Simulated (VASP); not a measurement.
Input:

```xyz
4
Lattice="1.9583 -3.3919 0.0000 1.9583 3.3919 0.0000 0.0000 0.0000 5.3669" Properties=species:S:1:pos:R:3 pbc="T T T"
Mn     0.0000     0.0000     2.6835
Mn     0.0000     0.0000     0.0000
Sb     1.9583     1.1306     1.3417
Sb     1.9583    -1.1306     4.0252
```
Starting moments (μB, in the order of the record's atoms Mn Mn Sb Sb): 3.2 3.2 -0.1 -0.1.

Calculation: PBE GGA, VASP's PBE PAW potentials (set 64) (plane waves; VASP). Run with 500 eV cut-off, 9×9×6 Γ-centred mesh, first-order Methfessel-Paxton smearing of 0.10 eV, potentials Mn_pv Sb.

Energy and stress use the plane-wave basis of the starting cell.

### Question
The ions, cell shape and volume at an external pressure of 20.0 GPa are relaxed. Give the cell that the relaxation ends in.

### Answer

```xyz
4
Lattice="1.9086 -3.3058 0.0000 1.9086 3.3058 0.0000 0.0000 0.0000 5.2296" Properties=species:S:1:pos:R:3 pbc="T T T"
Mn     0.0000     0.0000     2.6148
Mn     0.0000     0.0000     0.0000
Sb     1.9086     1.1019     1.3074
Sb     1.9086    -1.1019     3.9222
```
Space group P6_3/mmc (194), at a tolerance of 0.03 Å. The cell ends with 4.51 μB, on the sites 2.29 2.29 -0.09 -0.09 μB.

### Question
How do energy and volume change from the first to the last step?

### Answer
The energy (σ→0) changes by +117.1 meV/atom and the volume by -7.4 %, in 4 ionic steps.

The compound is MnSb in the NiAs type structure. This run relaxes it under an external pressure of 20 GPa. Symmetry was kept, so distortions that lower it aren't found.
